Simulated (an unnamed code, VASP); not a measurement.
## Two plane-wave programs on GePbS2

```
CELL_PARAMETERS angstrom
1.77958 3.08232 0.00000
-1.77958 3.08232 0.00000
0.00000 0.00000 6.64961
ATOMIC_POSITIONS crystal
Pb 0.00000 0.00000 0.00000
Ge 0.00000 0.00000 0.50000
S 0.33333 0.33333 0.28534
S 0.66667 0.66667 0.71466
```

Alike in both runs: functional PBE; k mesh 9 × 9 × 5; no spin polarisation.

The unnamed code relaxed the structure, and its values are those at the end. VASP's run is a single point on that final structure, the one shown.

|  | VASP | unnamed code |
| --- | --- | --- |
| version | VASP 6.6.1 | unnamed code |
| potentials or method | VASP PAW PBE potentials, release 64 (Pb_d, Ge_d, S) | PAW plane waves |
| plane-wave cutoff (eV) | 520 | 420 |
| occupations | fermi-dirac, width 0.1 eV | fermi-dirac |
| valence electrons in the cell | 40 | 40 |

The unnamed code gave:

```
pressure (GPa)                     : 23.4
rms of the force components (eV/Å) : 0.007
```

Question: Estimate VASP's values.

Answer: Pressure (GPa): 23.4; rms of the force components (eV/Å): 0.006.

The unnamed code warned: «stress_scf_threshold_loose».

Caveats: so large a pressure means that the cell lies far from this level's equilibrium, or that cutoff or potentials fall short (VASP). The runs have no spin-orbit coupling, so splittings on Pb are missing.

Time and hardware:

|  | unnamed code | VASP |
| --- | --- | --- |
| wall time | 26 s | not given |
| run on | 2 threads | 1 core |
| processor | Arm Neoverse V1 | Intel Xeon Platinum 8488C (Sapphire Rapids) |
| launch command | `dft run input.yaml --threads 2 --pin off --max-ram 3584MiB --backend cpu --events-out ev --progress --plain --runs-dir out` | `mpirun -np 1 vasp_std > vasp.out` |

Each run was timed once on a shared host, so it is rough. The unnamed code's time covers its whole relaxation, of 4 steps. The unnamed code was a development build. These times show the scale of the cost.
